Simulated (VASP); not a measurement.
Given:

```
CsBr
1.0
    4.36085     0.00000     0.00000
    0.00000     4.36085     0.00000
    0.00000     0.00000     4.36085
Cs Br
1 1
Direct
  0.00000   0.00000   0.00000
  0.50000   0.50000   0.50000
```

Calculation: HSE06 screened hybrid, VASP's PBE PAW potentials (set 64) (plane waves; VASP 6.6.1). Run with 520 eV cut-off, 4×4×4 Γ-centred mesh, Gaussian smearing of 0.050 eV, potentials Cs_sv Br.

Q: Give the energy at these volumes per atom, relative to the lowest: 38.52, 39.79, 41.06, 42.33, 43.60 Å³.

A: 9.8, 2.9, 0.0, 0.5, 3.9 meV/atom. A third-order Birch-Murnaghan fit gives B0 = 13.1 GPa and B0′ = 5.1.

The compound is CsBr in the CsCl type structure. The cell shown has the volume at the minimum of this HSE06 fit. The cell's shape comes from a PBE relaxation.
